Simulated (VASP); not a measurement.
Output of a VASP run:

File OSZICAR:
```
       N       E                     dE             d eps       ncg     rms          rms(c)
DAV:   1     0.220084424223E+03    0.22008E+03   -0.15672E+04  2472   0.123E+03
DAV:   2    -0.158558514713E+01   -0.22167E+03   -0.21642E+03  2752   0.334E+02
DAV:   3    -0.130609204492E+02   -0.11475E+02   -0.11443E+02  3016   0.779E+01
DAV:   4    -0.131794157437E+02   -0.11850E+00   -0.11845E+00  2844   0.784E+00
DAV:   5    -0.131815501426E+02   -0.21344E-02   -0.21343E-02  3040   0.100E+00    0.131E+01
DAV:   6    -0.121216460803E+02    0.10599E+01   -0.25085E+00  3232   0.173E+01    0.100E+01
DAV:   7    -0.121066919339E+02    0.14954E-01   -0.10378E+00  2962   0.598E+00    0.390E+00
DAV:   8    -0.120962418876E+02    0.10450E-01   -0.17129E-01  2912   0.448E+00    0.685E-01
DAV:   9    -0.120949487018E+02    0.12932E-02   -0.26915E-02  3030   0.229E+00    0.230E-01
DAV:  10    -0.120948519833E+02    0.96718E-04   -0.22958E-03  2958   0.601E-01    0.118E-01
DAV:  11    -0.120948957441E+02   -0.43761E-04   -0.21143E-04  2914   0.103E-01    0.108E-01
DAV:  12    -0.120949563473E+02   -0.60603E-04   -0.18294E-04  2914   0.798E-02    0.448E-02
DAV:  13    -0.120949896173E+02   -0.33270E-04   -0.73131E-05  2560   0.602E-02    0.463E-02
DAV:  14    -0.120949861808E+02    0.34365E-05   -0.10016E-05  3088   0.181E-02    0.195E-02
DAV:  15    -0.120949852643E+02    0.91646E-06   -0.11189E-06  1736   0.683E-03
   1 F= -.12094985E+02 E0= -.12094985E+02  d E =-.948369E-11
```

OUTCAR:
```
------------------------ aborting loop because EDIFF is reached ----------------------------------------
  FORCE on cell =-STRESS in cart. coord.  units (eV):
  Direction    XX          YY          ZZ          XY          YZ          ZX
  --------------------------------------------------------------------------------------
  Total        3.7034873      3.8626160      2.9154092      0.7972113      0.0678904      0.4725335
  in kB       62.2011564     64.8737704     48.9651525     13.3893972      1.1402390      7.9363383
  external PRESSURE =      58.6800265 kB  Pullay stress =       0.0000000 kB
  volume of cell :       95.39
      direct lattice vectors                 reciprocal lattice vectors
     2.035926000 -3.511050000  0.000000000     0.245588494 -0.142407542  0.000000000
     2.035926000  3.511050000  0.000000000     0.245588494  0.142407542  0.000000000
     0.000000000  0.000000000  6.672583000     0.000000000  0.000000000  0.149867001
  FREE ENERGIE OF THE ION-ELECTRON SYSTEM (eV)
  ---------------------------------------------------
  free  energy   TOTEN  =       -12.0949852643 eV

  energy  without entropy=      -12.0949852643  energy(sigma->0) =      -12.09498526
```
(Selected blocks of OUTCAR.)

**POSCAR**
```
CdS
1
    2.0359260000    -3.5110500000     0.0000000000
    2.0359260000     3.5110500000     0.0000000000
    0.0000000000     0.0000000000     6.6725830000
Cd S
2 2
Direct
  0.6666670000   0.3333330000   0.5000000000
  0.3333330000   0.6666670000   0.0000000000
  0.6666670000   0.3333330000   0.8770000000
  0.3551740000   0.6885080000   0.3770000000
```

Task: Reconstruct the remaining input files.

Result: Several could match; the one computed here: the input of the run itself, PBE GGA, plane waves, VASP's PBE PAW potentials (set 64).

**INCAR**
```
SIGMA = 0.05   # width (eV)
GGA = PE   # PBE
ALGO = Normal
EDIFF = 1E-6
ISMEAR = 0   # Gaussian
LMAXMIX = 4   # l cut-off of mixed one-centre charges
LCHARG = .FALSE.
ISIF = 2   # forces and stress, cell fixed
NELM = 100   # most electronic steps
SYSTEM = CdS
LASPH = .TRUE.   # aspherical one-centre terms
PREC = Accurate
LREAL = .FALSE.
ENCUT = 400
LWAVE = .FALSE.
```

### KPOINTS
```
Automatic mesh
0
Gamma
6 6 3
0 0 0
```

POTCAR, in this order: Cd S (PBE.64 set). Program: vasp_std.

The compound is CdS in the wurtzite structure. The cell was not relaxed at this level, atoms are displaced from their ideal sites.
